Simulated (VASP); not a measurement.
Method: HSE06 screened hybrid, VASP's PBE PAW potentials (set 64) (plane waves; VASP 6.6.1).

The input files of a VASP run:

**POSCAR**
```
C31Si32
1.0
  8.7583314355   0.0000000000   0.0000000000
  0.0000000000   8.7583314355   0.0000000000
  0.0000000000   0.0000000000   8.7583314355
Si C
32 31
Cart
  4.3610451960   8.7510617971   8.7496426356
  6.5680963270   2.1884754844   8.7424094633
  6.5678051081   8.7422033299   2.1876059660
  0.0024185309   8.7551483863   8.7549408892
  2.1829946265   2.1706728532   8.7504514412
  4.3802942620   4.3772324098   8.7414857256
  6.5875207218   6.5742448018   8.7492342460
  2.1832448520   8.7521498201   2.1694240456
  4.3083808577   2.1190280110   2.1157596837
  6.6383638193   4.4509087086   2.1149871463
  4.3808600432   8.7425189661   4.3757469267
  6.6516438601   2.1050599709   4.4609071217
  6.5888646781   8.7488752849   6.5755397220
  0.0068917558   4.3955515189   8.7497610876
  2.1880850528   6.5696171833   8.7530212513
  0.0130585347   2.1894172747   2.1878887883
  2.1754231523   4.3779380064   2.1870713592
  4.3786972723   6.5826660172   2.1866302651
  0.0099024279   8.7489621404   4.3957646748
  2.1774185595   2.1900997668   4.3757720001
  4.3062735699   4.4536092683   4.4478460165
  6.5693572404   6.5814414965   4.3760378329
  2.1893317733   8.7556110951   6.5682430300
  4.3801258656   2.1897867712   6.5801583764
  6.5687213680   4.3770433122   6.5806909206
  0.0073958880   6.5743752335   2.1683265172
  0.0147311465   4.3766939047   4.3754296605
  2.1832647878   6.5744066453   4.3942173684
  0.0095782645   2.1694512000   6.5756823234
  2.1842286938   4.3956943138   6.5728378302
  4.3623604503   6.5740792895   6.5731902891
  0.0027867276   6.5682901296   6.5679628842
  5.4872800538   1.0989513908   1.0985408107
  7.6569805115   3.2700198560   1.0984285385
  7.6597627269   1.0964379686   3.2686694448
  1.0923509221   1.0938871851   1.0923406924
  3.2894962691   3.2975003664   1.0974512313
  5.4595881008   5.4690964405   1.0969139182
  7.6642727044   7.6640657153   1.0917911386
  3.2916668438   1.0998898950   3.2957799621
  7.6587136829   5.4670118359   3.2950216009
  5.4608819997   1.0968023844   5.4688400737
  7.6607639268   3.2962339326   5.4684848979
  7.6650964343   1.0930241970   7.6641456491
  1.0965561675   5.4728765250   1.0912188806
  3.2832774956   7.6620894241   1.0916817742
  1.0949899685   3.2829321178   3.2812242117
  3.2886254361   5.4690757481   3.2671842919
  5.4740775077   7.6611199319   3.2815307883
  1.0989118977   1.0940513163   5.4715655333
  3.2914987145   3.2709084930   5.4652369180
  5.4890566288   5.4671588541   5.4656247781
  7.6653450404   7.6598793511   5.4720047032
  3.2847967026   1.0945342918   7.6594809495
  5.4746142340   3.2826170596   7.6610562002
  7.6646190991   5.4721345638   7.6594190920
  1.0962240647   7.6622627444   3.2813063263
  1.0941554248   5.4719352732   5.4707623023
  3.2853374052   7.6635899653   5.4710689867
  1.0959588633   3.2834952934   7.6619364843
  3.2851211927   5.4728018882   7.6625615551
  5.4745615027   7.6626454301   7.6619566749
  1.0947015891   7.6626121843   7.6602082369
```

INCAR:
```
SYSTEM = C31Si32
PREC = Normal; ENCUT = 400; LREAL = Auto
LASPH = .TRUE.; ISYM = 0; NELECT = 253.0
EDIFF = 1E-5; NELM = 50; NELMIN = 4
ALGO = Normal
ISMEAR = 0; SIGMA = 0.05
GGA = PE; LHFCALC = .TRUE.; AEXX = 0.25
HFSCREEN = 0.2; PRECFOCK = Fast
ISPIN = 2; MAGMOM = 63*0.0476; NUPDOWN = 3
ISIF = 0
LWAVE = .FALSE.; LCHARG = .FALSE.; LORBIT = 10
```

File KPOINTS:
```
K-points
0
G
 1 1 1
0 0 0
```

POTCAR, in this order: Si C (PBE.64 set). Program: vasp_gam. Read from the step before: WAVECAR.

The cell is charged, with a uniform compensating background. NUPDOWN holds it in a high-spin state with three unpaired electrons; the low-spin state, with one, isn't tried here and may lie lower. The unpaired electrons are spread over the whole cell, in states like the conduction band's, and not bound at the vacancy, so the energy isn't that of a localised negative vacancy. The supercell is sampled at Γ alone, which is coarse: total energies, pressure and levels can be off, energies of defects by several tenths of an eV.

Task: Estimate the energy per atom (σ→0).

Result: 
- energy per atom (σ→0): -8.446 eV/atom

**OSZICAR**
```
...
DAV:   4    -0.532105748410E+03    0.61151E-02   -0.51869E-03   714   0.157E-01    0.361E+00
DAV:   5    -0.532103794161E+03    0.19542E-02   -0.11346E-03   714   0.740E-02    0.206E+00
DAV:   6    -0.532103141058E+03    0.65310E-03   -0.32729E-04   705   0.431E-02    0.117E+00
DAV:   7    -0.532102933387E+03    0.20767E-03   -0.11228E-04   706   0.259E-02    0.664E-01
DAV:   8    -0.532102868341E+03    0.65046E-04   -0.25316E-05   442   0.133E-02    0.385E-01
DAV:   9    -0.532102848995E+03    0.19346E-04   -0.12227E-05   425   0.990E-03    0.217E-01
DAV:  10    -0.532102844242E+03    0.47528E-05   -0.34875E-06   417   0.534E-03
   1 F= -.53210284E+03 E0= -.53210284E+03  d E =-.857245E-14  mag=     3.0000
```

The cell is a supercell with a defect, built from SiC (zinc blende): vac_C, charge -1. The cell's shape comes from a PBE relaxation.
